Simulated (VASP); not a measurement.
Output of a VASP run:

### OSZICAR
```
       N       E                     dE             d eps       ncg     rms          rms(c)
DAV:   1     0.538682069353E+02    0.53868E+02   -0.59790E+03   240   0.925E+02
DAV:   2    -0.464560318355E+01   -0.58514E+02   -0.55981E+02   284   0.182E+02
DAV:   3    -0.825597107028E+01   -0.36104E+01   -0.35887E+01   360   0.381E+01
DAV:   4    -0.836365274012E+01   -0.10768E+00   -0.10762E+00   352   0.618E+00
DAV:   5    -0.836524899695E+01   -0.15963E-02   -0.15962E-02   340   0.736E-01    0.136E+01
DAV:   6    -0.825278168532E+01    0.11247E+00   -0.22754E-01   284   0.263E+00    0.826E+00
DAV:   7    -0.825730529457E+01   -0.45236E-02   -0.24948E-01   332   0.313E+00    0.101E+00
DAV:   8    -0.825687726992E+01    0.42802E-03   -0.32089E-02   296   0.860E-01    0.283E-01
DAV:   9    -0.825716735936E+01   -0.29009E-03   -0.10692E-03   308   0.254E-01    0.888E-02
DAV:  10    -0.825739338819E+01   -0.22603E-03   -0.20202E-04   312   0.948E-02    0.207E-02
DAV:  11    -0.825742448876E+01   -0.31101E-04   -0.35997E-05   304   0.393E-02    0.320E-02
DAV:  12    -0.825742545193E+01   -0.96318E-06   -0.24956E-06   336   0.868E-03
   1 F= -.82574255E+01 E0= -.82574255E+01  d E =-.150500E-19
```

File OUTCAR:
```
------------------------ aborting loop because EDIFF is reached ----------------------------------------
  FORCE on cell =-STRESS in cart. coord.  units (eV):
  Direction    XX          YY          ZZ          XY          YZ          ZX
  --------------------------------------------------------------------------------------
  Total       -0.4514328     -0.4514328     -0.4514328     -0.0000000     -0.0000000      0.0000000
  in kB       -9.2286983     -9.2286983     -9.2286983     -0.0000000     -0.0000000      0.0000000
  external PRESSURE =      -9.2286983 kB  Pullay stress =       0.0000000 kB
  volume of cell :       78.37
      direct lattice vectors                 reciprocal lattice vectors
     0.000000000  3.396600000  3.396600000    -0.147206030  0.147206030  0.147206030
     3.396600000  0.000000000  3.396600000     0.147206030 -0.147206030  0.147206030
     3.396600000  3.396600000  0.000000000     0.147206030  0.147206030 -0.147206030
 POSITION                                       TOTAL-FORCE (eV/Angst)
 -----------------------------------------------------------------------------------
      0.00000      0.00000      0.00000        -0.000000      0.000000      0.000000
      3.39660      3.39660      3.39660         0.000000     -0.000000     -0.000000
 -----------------------------------------------------------------------------------
    total drift:                                0.000000     -0.000000     -0.000000
  FREE ENERGIE OF THE ION-ELECTRON SYSTEM (eV)
  ---------------------------------------------------
  free  energy   TOTEN  =        -8.2574254519 eV

  energy  without entropy=       -8.2574254519  energy(sigma->0) =       -8.25742545
```
(Selected blocks of OUTCAR.)

File POSCAR:
```
SrTe
1
    0.0000000000     3.3966000000     3.3966000000
    3.3966000000     0.0000000000     3.3966000000
    3.3966000000     3.3966000000     0.0000000000
Sr Te
1 1
Direct
  0.0000000000   0.0000000000   0.0000000000
  0.5000000000   0.5000000000   0.5000000000
```

Write an INCAR and KPOINTS that could have produced this output.

One answer among several that fit: the input of the run itself, PBE GGA, plane waves, VASP's PBE PAW potentials (set 64).

### INCAR
```
SYSTEM = SrTe
PREC = Accurate; ENCUT = 400; LREAL = .False.
LASPH = .True.
EDIFF = 1E-6; NELM = 100; ALGO = Normal
LMAXMIX = 4
ISMEAR = 0; SIGMA = 0.05
GGA = PE
ISIF = 2
LWAVE = .False.; LCHARG = .False.
```

**KPOINTS**
```
K-points
0
G
5 5 5
0 0 0
```

POTCAR, in this order: Sr_sv Te (PBE.64 set). Program: vasp_std.

The compound is SrTe in the rock salt structure. The cell was not relaxed at this level.
